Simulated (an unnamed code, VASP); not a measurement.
# Hf2NO2 in two plane-wave programs

Wanted: the spread between two codes on one cell, functional and k mesh. The cell is taken from a series of runs on this material, whose earlier steps may have relaxed, scaled, displaced or heated it; both programs get it as it stands.

Main program and level: unnamed code; plane waves, with VASP 6.6.1 beside it; PBEsol.

### 1. The structure

The cell holds 5 atoms: 1 N, 2 Hf and 2 O. Its edges and angles: a = 3.194 Å, b = 3.194 Å, c = 32.600 Å, α = 90.0°, β = 90.0°, γ = 120.0°. Vacuum lies along c.

### 2. The unnamed code: zone-centre phonons, PBEsol

The unnamed code runs on its default PAW (the set named soft_2) files.

Second derivatives magnify differences that forces hide, and they need a tight electronic threshold.

input.yaml reads:

```yaml
crystal:
  lattice:
    - [3.194355392, 0.0, 0.0]
    - [-1.597177696, 2.7663929182, 0.0]
    - [0.0, 0.0, 32.6]
  atoms:
    - { symbol: "N", position: [0.0, 0.0, 0.3067484663] }
    - { symbol: Hf, position: [0.3333333333, 0.6666666667, 0.34738925] }
    - { symbol: Hf, position: [0.6666666667, 0.3333333333, 0.2661076825] }
    - { symbol: O, position: [0.6666666667, 0.3333333333, 0.3775246402] }
    - { symbol: O, position: [0.3333333333, 0.6666666667, 0.2359722924] }
  periodic: [true, true, false]
kpoints:
  mp_grid: { grid: [12, 12, 1] }
hamiltonian:
  xc: pbesol
scf:
  occupations: { method: methfessel_paxton, width: 0.15 }
output:
  eigenvalues: true
phonons:
  method: dfpt
```

On the command line:

```bash
dft run input.yaml --threads 8 --pin off --max-ram 14336MiB --backend cpu --events-out ev --progress --plain --runs-dir out
```

Numbers of over 12 decimals in the logs are rounded to 6 here.

The log of the run:

```text
Warning: crystal.symmetry: narrowed to the stabiliser of the run's FFT grids — unitary ops 12 → 6. A phonons.method: dfpt run fills in the rows of the dynamical matrix that it does not solve by its symmetry operations, which is exact only for operations that map its FFT grids onto themselves: filled in by any other, the frequencies could depend on the order in which like atoms are typed, or, by more than the grids' own error, on where the crystal sits among the grids' points. Excluded: 6 operations. The run can therefore solve more perturbations, solve them on more k-points, or both, and cost more. [rest of the remark cut]
Engine: dft, aarch64-unknown-linux-gnu
Pseudopotentials: kind: paw
Pseudopotential: N, paw, valence charge 5, recommended cutoff 420 eV (normal), N.paw
Pseudopotential: Hf, paw, valence charge 26, recommended cutoff 420 eV (normal), Hf.paw
Pseudopotential: O, paw, valence charge 6, recommended cutoff 420 eV (normal), O.paw
Functional definition: PBEsol
  exchange = pbesol_x
  correlation = pbesol_c
Crystal: 5 atoms, lattice volume = 288.081 Å³
Basis set: ecut = 420 eV, 5737 PW (Γ), exchange–correlation on 48×48×450 points (8 copies of the dense FFT grid, shifted against one another)
Bands: 42, of which v1, the nominal top of the filled ones, is band 35 counted from 1 (34 counted from 0)
Symmetry: 12 space group operations
k-points: 43 of 144 (irreducible under 2 space group operations, time reversal used)
Non-local potential: N, projectors of the file, l = 0: 2, l = 1: 2, l = 2: 1
Non-local potential: Hf, projectors of the file, l = 0: 3, l = 1: 2, l = 2: 2, l = 3: 3
Non-local potential: O, projectors of the file, l = 0: 2, l = 1: 2, l = 2: 1
PAW form: soft (Blöchl's): semilocal exchange-correlation on the pseudo side does not see the compensation charge
PAW frozen core: N, regenerated for the run's functional, and the local potential with it (the file was generated under x = pbe(κ = 0.804, μ = 0.219515), c = pbe(β = 0.066725))
PAW frozen core: Hf, regenerated for the run's functional, and the local potential with it (the file was generated under x = pbe(κ = 0.804, μ = 0.219515), c = pbe(β = 0.066725))
PAW frozen core: O, regenerated for the run's functional, and the local potential with it (the file was generated under x = pbe(κ = 0.804, μ = 0.219515), c = pbe(β = 0.066725))
PAW one-centre angular grid: N, 110 points (default); XC on 64 Gauss nodes
PAW one-centre angular grid: Hf, 590 points (default); XC on 64 Gauss nodes
PAW one-centre angular grid: O, 110 points (default); XC on 64 Gauss nodes
Initial density: superposition of atomic densities (neutral atoms: chi_scale 0, normalization atom), corrected by the library's trained network
Initial wavefunctions: pseudopotential atomic-orbital guess
Functional: x = pbesol(κ = 0.804, μ = 0.123457), c = pbesol(β = 0.046)
SCF iter   1: F=—  HF=-32704.299343 eV  |F-HF|=—  |Δ(HF+E_count)|=         —  Δρ=7.45e-3  dr2=1.79e-1  ethr=1.77e-3  ⟨swp⟩=11.7  Hψ=11873  notcnv=0
preconditioner: auto → LDOS  [metal: Δε(μ)=0.016 eV  Ē_g=17.906 eV  σ=0.150 eV  W_gap=0.09  n_scr=22 (ndim 8)  ℏωp=17.6 eV  f_vac=0.778  D(μ)=2.79/eV (n_scr^D=12)  β→1.0]
SCF iter   2: F=—  HF=-32704.267227 eV  |F-HF|=—  |Δ(HF+E_count)|=   3.21e-2  S|Δr|=    0.00e0  Δρ=3.25e-3  dr2=2.34e-2  ethr=2.59e-4  ⟨swp⟩=3.0  Hψ=4416  notcnv=0  defer=79
SCF iter   3: F=—  HF=-32704.265642 eV  |F-HF|=—  |Δ(HF+E_count)|=   1.58e-3  S|Δr|=    0.00e0  Δρ=9.72e-4  dr2=3.44e-3  ethr=3.39e-5  ⟨swp⟩=3.3  Hψ=3940  notcnv=0  defer=79
SCF iter   4: F=—  HF=-32704.265526 eV  |F-HF|=—  |Δ(HF+E_count)|=   1.16e-4  S|Δr|=    0.00e0  Δρ=4.46e-4  dr2=7.27e-4  ethr=4.98e-6  ⟨swp⟩=3.6  Hψ=4333  notcnv=0  defer=79
SCF iter   5: F=—  HF=-32704.265199 eV  |F-HF|=—  |Δ(HF+E_count)|=   3.27e-4  S|Δr|=    0.00e0  Δρ=1.05e-4  dr2=5.44e-5  ethr=1.05e-6  ⟨swp⟩=3.1  Hψ=3957  notcnv=0  defer=79
SCF iter   6: F=—  HF=-32704.265217 eV  |F-HF|=—  |Δ(HF+E_count)|=   1.76e-5  S|Δr|=    0.00e0  Δρ=2.98e-5  dr2=3.27e-6  ethr=7.88e-8  ⟨swp⟩=3.7  Hψ=4296  notcnv=0  defer=79
SCF iter   7: F=—  HF=-32704.265040 eV  |F-HF|=—  |Δ(HF+E_count)|=   1.77e-4  S|Δr|=    0.00e0  Δρ=8.35e-6  dr2=1.58e-7  ethr=4.73e-9  ⟨swp⟩=3.9  Hψ=4821  notcnv=0  defer=72
SCF iter   8: F=—  HF=-32704.265040 eV  |F-HF|=—  |Δ(HF+E_count)|=   9.23e-7  S|Δr|=    0.00e0  Δρ=2.82e-6  dr2=2.75e-8  ethr=2.29e-10  ⟨swp⟩=3.3  Hψ=4396  notcnv=0  defer=72
SCF iter   9: F=—  HF=-32704.265040 eV  |F-HF|=—  |Δ(HF+E_count)|=   1.66e-8  S|Δr|=    0.00e0  Δρ=5.96e-7  dr2=4.05e-10  ethr=3.99e-11  ⟨swp⟩=3.0  Hψ=3996  notcnv=0  defer=72
SCF iter  10: F=—  HF=-32704.265040 eV  |F-HF|=—  |Δ(HF+E_count)|=   1.99e-8  S|Δr|=    0.00e0  Δρ=1.72e-7  dr2=5.93e-11  ethr=1.00e-12  ⟨swp⟩=4.1  Hψ=5057  notcnv=0  defer=72
SCF iter  11: F=-32704.265040 eV  HF=-32704.265040 eV  |F-HF|=2.18e-10  |Δ(HF+E_count)|=   1.66e-9  S|Δr|=    0.00e0  Δρ=4.27e-8  dr2=2.83e-12  ethr=1.00e-12  ⟨swp⟩=23.7  Hψ=17110  notcnv=0
SCF 1 converged in 11 iterations: F = -32704.265040 eV  dr2 = 2.83e-12
  greatest PAW one-centre occupation: 0.998 electrons in one spin orbital (limit 2), on the Hf atom at site 2 (counted from 0), in its partial waves of l = 3
DFPT response loops at Γ: preconditioner auto → none (partly filled bands, converged f_vac=0.779); β = 0.50; Broyden in place of MSR1
SCF converged after 11 iterations
Stability not checked: this state was not tested for a lower state beside it, because cold or Methfessel-Paxton smearing, or corrected tetrahedra, fill the levels in a way that the test cannot read (fill_not_monotonic; see scf.lower_state_search)
Free energy (F): -32704.265040 eV
Harris-Foulkes:  -32704.265040 eV  (|F-HF|=2.18e-10)
Internal energy: -32704.257549 eV  (E = F + TS)
E sigma→0 (E₀):  -32704.263168 eV
Entropy (-TS):   -0.007492 eV (-1.498 meV/atom)
Fermi energy:    -4.615998 eV
--- Per-component energies (eV) ---
  E_band       = -1524.701192
  E_kinetic    = 1327.872417
  E_local      = -320424.140568  (includes V_loc(G=0)·N_el)
  E_nonlocal   = -2333.088006
  E_hartree    = 158975.572516
  E_xc         = -801.743395
  E_vxc        = -796.526026  (∫ρ·V_xc dr)
  E_paw        = -14041.507918  (= ΣΔE_a)
  E_vpaw       = 2750.031033  (= ΣTr[D̂ρ^β])
  E_aug_tail   = 0.004987  (compensation charges beyond the density's cutoff)
  E_ewald      = 144590.171560
  E_core_change = 2.600858  (= ΣΔE_core)
  E_smearing   = -0.007492  (= −TS)
  E_closure    = 0.000000  (closes the sum)
  Σ components = -32704.265040   (vs F -32704.265040, Δ=0.00e0)
--- Band table (eV; the first three rows and the last of 43) ---
  k-point 0: bands = [... 31 lower, -8.4294, -7.9468, -7.9468, -3.9872, -3.9872, -3.8472, -2.1440, -2.0499, ... 3 higher]
  k-point 1: bands = [... 31 lower, -8.4291, -8.2423, -8.1180, -4.1562, -3.7450, -3.6909, -2.1306, -1.9899, ... 3 higher]
  k-point 2: bands = [... 31 lower, -9.3155, -8.4734, -8.0964, -4.6041, -3.3191, -3.1958, -1.9056, -1.7291, ... 3 higher]
  k-point 42: bands = [... 31 lower, -9.5154, -9.0959, -8.9418, -4.0818, -3.3580, -2.0712, -1.6501, -1.0082, ... 3 higher]
  ° read free of the cell's end (the report's vacuum.weakly_bound_levels)
--- Phonons (Γ-DFPT): 10 representative perturbations + reference, on 43 of 144 k-points (Σ response iterations 50) ---
  ASR residual: 4.840e-5 → 0.000e0 eV/Å²; symmetrization residual: 1.161e-5 eV/Å²
  The last average, over the group as it would stand without the narrowing to the FFT grids, took up to 4.653e-6 eV/Å² of the zone centre's force constants
  ASR residual per site (eV/Å²): 4.84e-5 9.35e-6 1.02e-5 1.99e-5 1.65e-5
  Γ frequencies (cm⁻¹): 0.00 0.00 0.00 66.74 66.74 175.40 302.22 302.22 378.83 378.83 505.13 505.13 528.34 536.19 598.43
  non-analytic LO–TO correction: not included (Born effective charges unavailable; polar crystals: no LO–TO splitting at Γ)
```

Wall time 2 min (8 threads of Arm Neoverse V2, shared host).

In the SCF lines HF is the Harris–Foulkes energy and dr2 the Hartree energy of the density residual, in eV; the loop may stop once dr2 is under the threshold and the program's other checks hold. Hψ counts applications of the Hamiltonian.

[end of part 1 of 3]

[Lines on the potential files, build, host, timing and source positions are cut from VASP's logs without a mark.]

[Logs are printed without paths, hosts, clocks, repeated set-up lines and the standing remarks that a program may print on its own settings, such as how far it seeks lower states.]

[Hosts, paths, dates, database ids (printed as entryN), source tags and the programs' standing remarks are cut or masked in the printed files.]

[VASP runs that did not converge can be left out without a line of their own.]
